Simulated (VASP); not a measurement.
All values below come from PBEsol GGA with spin-orbit coupling, VASP's PBE PAW potentials (set 64) (plane waves; VASP).

Input for VASP

INCAR:
```
SYSTEM = HgI2
PREC = Accurate
ENCUT = 300
EDIFF = 1E-6
NELM = 100
ALGO = Normal
LREAL = .FALSE.
LASPH = .TRUE.
ISMEAR = 0
SIGMA = 0.01
GGA = PS
LMAXMIX = 6
LWAVE = .FALSE.
LCHARG = .FALSE.
ISIF = 2
LSORBIT = .TRUE.
LNONCOLLINEAR = .TRUE.
MAGMOM = 0.0 0.0 0.0 0.0 0.0 0.0 0.0 0.0 0.0 0.0 0.0 0.0 0.0 0.0 0.0 0.0 0.0 0.0
GGA_COMPAT = .FALSE.
LORBIT = 11
```

File KPOINTS:
```
Automatic mesh
0
Gamma
4 4 1
0 0 0
```

POSCAR:
```
HgI2
4.4485460
  0.5544658862  -0.8322065232   0.0000000000
  0.5544658862   0.8322065232   0.0000000000
  0.0000000000   0.0000000000   3.1255790094
Hg I
2 4
Cartesian
  0.5544658862  -0.2604972859   0.0039069738
  0.5544658862   0.2604972859   1.5666964785
  0.5544658862  -0.1708519992   1.9725529128
  0.5544658862   0.1708519992   0.4097634081
  0.5544658862   0.6907813467   1.1594022778
  0.5544658862  -0.6907813467   2.7221917825
```

POTCAR, in this order: Hg I (PBE.64 set). Program: vasp_ncl.

Output of the run:

OSZICAR:
```
       N       E                     dE             d eps       ncg     rms          rms(c)
DAV:   1     0.280347908229E+03    0.28035E+03   -0.15913E+04   868   0.908E+02
DAV:   2     0.940065864328E+01   -0.27095E+03   -0.26467E+03  1054   0.236E+02
DAV:   3    -0.111665569751E+02   -0.20567E+02   -0.20444E+02  1000   0.669E+01
DAV:   4    -0.116097264344E+02   -0.44317E+00   -0.44270E+00  1008   0.101E+01
DAV:   5    -0.116151012728E+02   -0.53748E-02   -0.53734E-02   996   0.128E+00    0.144E+01
DAV:   6    -0.107739992016E+02    0.84110E+00   -0.18472E+00   978   0.144E+01    0.110E+01
DAV:   7    -0.107345544703E+02    0.39445E-01   -0.76101E-01   946   0.408E+00    0.648E+00
DAV:   8    -0.107235210623E+02    0.11033E-01   -0.73073E-02   970   0.178E+00    0.180E+00
DAV:   9    -0.107199713082E+02    0.35498E-02   -0.88908E-03   950   0.651E-01    0.753E-01
DAV:  10    -0.107198579125E+02    0.11340E-03   -0.29043E-03   952   0.232E-01    0.394E-01
DAV:  11    -0.107199936158E+02   -0.13570E-03   -0.42485E-04   982   0.104E-01    0.902E-02
DAV:  12    -0.107200303517E+02   -0.36736E-04   -0.78415E-05  1024   0.793E-02    0.300E-02
DAV:  13    -0.107200361328E+02   -0.57811E-05   -0.56078E-06   956   0.139E-02    0.178E-02
DAV:  14    -0.107200428856E+02   -0.67528E-05   -0.57342E-06   796   0.113E-02    0.877E-03
DAV:  15    -0.107200447752E+02   -0.18895E-05   -0.18025E-06   762   0.851E-03    0.348E-03
DAV:  16    -0.107200448440E+02   -0.68787E-07   -0.19307E-07   560   0.218E-03
   1 F= -.10720045E+02 E0= -.10720045E+02  d E =-.250524E-34  mag=     0.0000    -0.0000     0.0000
```

File OUTCAR:
```
------------------------ aborting loop because EDIFF is reached ----------------------------------------
  FORCE on cell =-STRESS in cart. coord.  units (eV):
  Direction    XX          YY          ZZ          XY          YZ          ZX
  --------------------------------------------------------------------------------------
  Total       -0.8254400     -0.4431822     -0.6399089      0.0000000      0.0000000      0.0000000
  in kB       -5.2080529     -2.7962257     -4.0374585      0.0000000      0.0000000      0.0000000
  external PRESSURE =      -4.0139124 kB  Pullay stress =       0.0000000 kB
  volume of cell :      253.93
      direct lattice vectors                 reciprocal lattice vectors
     2.466567000 -3.702109000  0.000000000     0.202710893 -0.135058152  0.000000000
     2.466567000  3.702109000  0.000000000     0.202710893  0.135058152  0.000000000
     0.000000000  0.000000000 13.904282000     0.000000000  0.000000000  0.071920290
 POSITION                                       TOTAL-FORCE (eV/Angst)
 -----------------------------------------------------------------------------------
      2.46657     -1.15883      0.01738         0.000000      0.001708      0.001176
      2.46657      1.15883      6.96952         0.000000     -0.001708      0.001176
      2.46657     -0.76004      8.77499         0.000000     -0.060555      0.008551
      2.46657      0.76004      1.82285         0.000000      0.060555      0.008551
      2.46657      3.07297      5.15765         0.000000      0.049918     -0.009728
      2.46657     -3.07297     12.10980         0.000000     -0.049918     -0.009728
 -----------------------------------------------------------------------------------
    total drift:                               -0.000000      0.000000     -0.000639
  FREE ENERGIE OF THE ION-ELECTRON SYSTEM (eV)
  ---------------------------------------------------
  free  energy   TOTEN  =       -10.7200448440 eV

  energy  without entropy=      -10.7200448440  energy(sigma->0) =      -10.72004484

 total charge

# of ion       s       p       d       tot
------------------------------------------
    1        0.766   0.311   9.354  10.432
    2        0.766   0.311   9.354  10.432
    3        1.517   2.722   0.019   4.257
    4        1.517   2.722   0.019   4.257
    5        1.516   2.725   0.018   4.259
    6        1.516   2.725   0.018   4.259
--------------------------------------------------
tot          7.598  11.515  18.783  37.896

 magnetization (x)

# of ion       s       p       d       tot
------------------------------------------
    1       -0.000   0.000   0.000   0.000
    2        0.000  -0.000  -0.000  -0.000
    3        0.000  -0.000   0.000   0.000
    4       -0.000   0.000  -0.000  -0.000
    5       -0.000   0.000   0.000  -0.000
    6        0.000  -0.000  -0.000   0.000
--------------------------------------------------
tot          0.000   0.000   0.000   0.000

 magnetization (y)

# of ion       s       p       d       tot
------------------------------------------
    1        0.000   0.000   0.000   0.000
    2        0.000   0.000   0.000   0.000
    3        0.000   0.000   0.000   0.000
    4        0.000   0.000   0.000   0.000
    5        0.000   0.000   0.000   0.000
    6        0.000   0.000   0.000   0.000
--------------------------------------------------
tot          0.000   0.000   0.000   0.000

 magnetization (z)

# of ion       s       p       d       tot
------------------------------------------
    1        0.000   0.000   0.000   0.000
    2        0.000   0.000   0.000   0.000
    3        0.000   0.000   0.000   0.000
    4        0.000   0.000   0.000   0.000
    5        0.000   0.000   0.000   0.000
    6        0.000   0.000   0.000   0.000
--------------------------------------------------
tot          0.000   0.000   0.000   0.000

 Ion:    1  E_soc:     -0.5364357

 Ion:    2  E_soc:     -0.5364357

 Ion:    3  E_soc:     -0.2982273

 Ion:    4  E_soc:     -0.2982273

 Ion:    5  E_soc:     -0.2976241

 Ion:    6  E_soc:     -0.2976241
```
(Selected blocks of OUTCAR.)

File OUTCAR:
```
 val. band max:        0.8724597874   @ k =   0.0000   0.0000   0.0000

 cond. band min:       2.8083158981   @ k =   0.5000   0.5000   0.0000


 Fermi energy:         0.9571486129

 k-point     1 :       0.0000    0.0000    0.0000
  band No.  band energies     occupation
      1     -11.3555      1.00000
      2     -11.3555      1.00000
      3     -11.1970      1.00000
      4     -11.1970      1.00000
      5     -10.8453      1.00000
      6     -10.8453      1.00000
      7     -10.6349      1.00000
      8     -10.6349      1.00000
      9      -6.4574      1.00000
     10      -6.4574      1.00000
     11      -6.4187      1.00000
     12      -6.4187      1.00000
     13      -6.0130      1.00000
     14      -6.0130      1.00000
     15      -6.0116      1.00000
     16      -6.0116      1.00000
     17      -5.0025      1.00000
     18      -5.0025      1.00000
     19      -4.9160      1.00000
     20      -4.9160      1.00000
     21      -4.4638      1.00000
     22      -4.4638      1.00000
     23      -4.4551      1.00000
     24      -4.4551      1.00000
     25      -4.0914      1.00000
     26      -4.0914      1.00000
     27      -4.0879      1.00000
     28      -4.0879      1.00000
     29      -2.9597      1.00000
     30      -2.9597      1.00000
     31      -2.6174      1.00000
     32      -2.6174      1.00000
     33      -1.4286      1.00000
     34      -1.4286      1.00000
     35      -0.8230      1.00000
     36      -0.8230      1.00000
     37      -0.0211      1.00000
     38      -0.0211      1.00000
     39       0.1077      1.00000
     40       0.1077      1.00000
     41       0.1711      1.00000
     42       0.1711      1.00000
     43       0.3393      1.00000
     44       0.3393      1.00000
     45       0.6464      1.00000
     46       0.6464      1.00000
     47       0.7896      1.00000
     48       0.7896      1.00000
     49       0.8452      1.00000
     50       0.8452      1.00000
     51       0.8725      1.00000
...
```

The structure comes from a computed database's HgI2 entry (Cmc2_1); how it stands against other phases isn't given here. The cell was not relaxed at this level. The stress and pressure include an uncorrected error from the finite plane-wave basis (Pulay stress) at this cutoff; the zero printed for it is an input setting, not an estimate. The k-mesh is coarse (spacing up to 0.45 per Å, 2π included), so the numbers may not be converged in it. The run is one of a series of settings (GGA_COMPAT = .FALSE., LNONCOLLINEAR = .TRUE., LSORBIT = .TRUE., MAGMOM = 0.0 0.0 0.0 0.0 0.0 0.0 0.0 0.0 0.0 0.0 0.0 0.0 0.0 0.0 0.0 0.0 0.0 0.0, program vasp_ncl against the base run), some of them coarse on purpose.
